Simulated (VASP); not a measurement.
Re (hcp) relaxed at rising pressure, in one space group throughout; other phases were not tried. The pressures are those reached. These are LDA (Ceperley-Alder, Perdew-Zunger), VASP's LDA PAW potentials (set 64) (plane waves; VASP) values and carry that method's errors.

```json
[
 {"P (GPa)": "-0.02", "V (Å³/atom)": "14.391", "k-mesh": "15×15×8"},
 {"P (GPa)": "4.85", "V (Å³/atom)": "14.227", "k-mesh": "15×15×8"},
 {"P (GPa)": "9.85", "V (Å³/atom)": "14.068", "k-mesh": "15×15×8"},
 {"P (GPa)": "19.93", "V (Å³/atom)": "13.775", "k-mesh": "15×15×8"},
 {"P (GPa)": "29.98", "V (Å³/atom)": "13.502", "k-mesh": "16×16×9"}
]
```

A change of mesh leaves a small step in the series.

**Question.** Fit an equation of state and predict the volume at 45.07 GPa.

**Answer.** Least squares on the third-order Birch-Murnaghan form, P = (3B0/2)(y⁷ − y⁵)[1 + (3/4)(B′ − 4)(y² − 1)] with y = (V0/V)^(1/3), gives V0 = 14.389 Å³/atom, B0 = 422 GPa and B′ = 3.5, and so 13.136 Å³/atom. The run gave 13.151 Å³/atom, +0.1 % from the fit. The change of k-mesh between 19.93 and 29.98 GPa shifts the volumes by a similar amount, and with so short a range it also distorts B′, so the fitted B′ shouldn't be taken as a property of Re.

Pressures at which the relaxation failed are left out.

The compound is Re in the hcp structure.
